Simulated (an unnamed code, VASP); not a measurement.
## Two plane-wave programs on SiSO

```
Si O S
1.0
     3.14181    0.00000    0.00000
    -1.57091    2.59132    0.00000
     0.00000    0.00000   32.00000
Si O S
1 1 1
Direct
  0.00803 0.01605 0.50506
  0.32230 0.64460 0.53211
  0.66967 0.33935 0.46283
```

Change from the starting cell: strain along x +0.050, atoms relaxed.

Alike in both runs: functional PBE; dispersion D3(BJ); k mesh 12 × 12 × 1; occupations gaussian, width 0.02 eV; no spin polarisation.

The unnamed code relaxed the structure, and its values are those at the end. VASP's run is a single point on that final structure, the one shown.

|  | VASP | unnamed code |
| --- | --- | --- |
| version | VASP 6.6.1 | unnamed code |
| potentials or method | VASP PAW PBE potentials, release 64 (Si, O, S) | scalar-relativistic, plane waves, PAW |
| plane-wave cutoff (eV) | 520 | 420 |
| valence electrons in the cell | 16 | 16 |

```tsv
	VASP	unnamed code	unnamed code less VASP
gap on the k mesh at the Fermi level (eV)	1.25	1.26	+0.010
least direct gap on the mesh (eV)	1.25	1.26	+0.010
rms of the force components (eV/Å)	0.021	0.001	-0.0205
```

The unnamed code warned: «stress_scf_threshold_loose».

How long it took:

|  | unnamed code | VASP |
| --- | --- | --- |
| wall time | 135 s | not given |
| run on | 1 thread | 1 core |
| processor | not recorded | Intel Xeon 6975P-C (Granite Rapids) |
| launch command | `dft run input.yaml --threads 1 --pin off --max-ram 3072MiB --backend cpu --events-out ev --progress --plain --runs-dir out` | `mpirun -np 1 vasp_std > vasp.out` |

Each run was timed once on a host shared with other jobs, which can slow it. The unnamed code's time covers its whole relaxation, of 6 steps. The unnamed code was a development build. These times show the scale of the cost.
